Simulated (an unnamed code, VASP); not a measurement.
# Two plane-wave programs on Si2B2C

Contents of INCAR:

```
SYSTEM = Si2B2C
PREC = Accurate ; ENCUT = 600
EDIFF = 1E-6 ; ISMEAR = 0
SIGMA = 0.1 ; LREAL = .False.
LASPH = .True. ; NELM = 80
ALGO = Normal ; ISIF = 3
LWAVE = .False. ; LCHARG = .False.
GGA = PE ; IBRION = 2
NSW = 90 ; EDIFFG = -0.04
```

File KPOINTS:

```
regular mesh
0
Gamma
  6 6 2
  0 0 0
```

The input POSCAR:

```
Si2B2C
1.0
    3.1739679900      0.0000000000      0.0000000000
   -1.5869840000      2.7487369100      0.0000000000
    0.0000000000      0.0000000000      7.5415544600
Si B C
2 2 1
Direct
    0.3333333300      0.6666666700      0.2800150100
    0.3333333300      0.6666666700      0.7199849900
    0.6666666700      0.3333333300      0.5000000000
    0.0000000000      0.0000000000      0.0000000000
    0.3333333300      0.6666666700      0.5000000000
```

Input for the unnamed code:

```yaml
crystal:
  lattice:
    - [3.17396799, 0.0, 0.0]
    - [-1.586984, 2.74873691, 0.0]
    - [0.0, 0.0, 7.54155446]
  atoms:
    - { symbol: Si, position: [0.33333333, 0.66666667, 0.28001501] }
    - { symbol: Si, position: [0.33333333, 0.66666667, 0.71998499] }
    - { symbol: B, position: [0.66666667, 0.33333333, 0.5] }
    - { symbol: B, position: [0.0, 0.0, 0.0] }
    - { symbol: C, position: [0.33333333, 0.66666667, 0.5] }
basis:
  ecutwfc: 420
kpoints:
  mp_grid: { grid: [6, 6, 2] }
hamiltonian:
  xc: pbe
scf:
  occupations: { method: gaussian, width: 0.1 }
  lower_state_search: "off"
output:
  forces: true
  stress: true
  eigenvalues: true
relax:
  adjacent_minimum: "off"
  f_tol: 0.04
  max_steps: 70
  cell: { stress_tol: 0.4 }
```

Alike in both runs: task relaxation of cell and atoms; functional PBE; k mesh 6 × 6 × 2; occupations gaussian, width 0.1 eV; no spin polarisation.

|  | VASP | unnamed code |
| --- | --- | --- |
| version | VASP 6.6.1 | unnamed code |
| potentials or method | VASP PAW PBE potentials, release 64 (Si, B, C) | scalar-relativistic, plane waves, PAW |
| plane-wave cutoff (eV) | 600 | 420 |
| valence electrons in the cell | 18 | 18 |

The unnamed code gave:

| Quantity | Value |
| --- | --- |
| gap on the k mesh at the Fermi level, each at its own relaxed structure (eV) | none |
| relaxed volume (Å³/atom) | 9.57 |
| relaxed cell length with the largest relative difference (Å) | 2.902 |
| energy change over the relaxation (meV/atom) | -1253 |

Task: What did VASP give for the same quantities?

Result: gap on the k mesh at the Fermi level, each at its own relaxed structure (eV): none; relaxed volume (Å³/atom): 9.52; relaxed cell length with the largest relative difference (Å): 2.895; energy change over the relaxation (meV/atom): -1250.

A gap of «none» marks a metal or a gap that the smearing closes.

Caveats: the k mesh is coarse (spacing up to 0.42 Å⁻¹), so the values aren't converged; the volume moved by over 15 % (VASP).

How long it took:

- unnamed code: 17 s of wall time on 1 thread of an Arm Neoverse V1, started by `dft run input.yaml --threads 1 --pin off --max-ram 2560MiB --backend cpu --events-out ev --progress --plain --runs-dir out`.

Each time is that of a single run on a host shared with other jobs, which can slow it. The unnamed code's time covers its whole relaxation, of 9 steps. The unnamed code was a development build. These times show the scale of the cost.
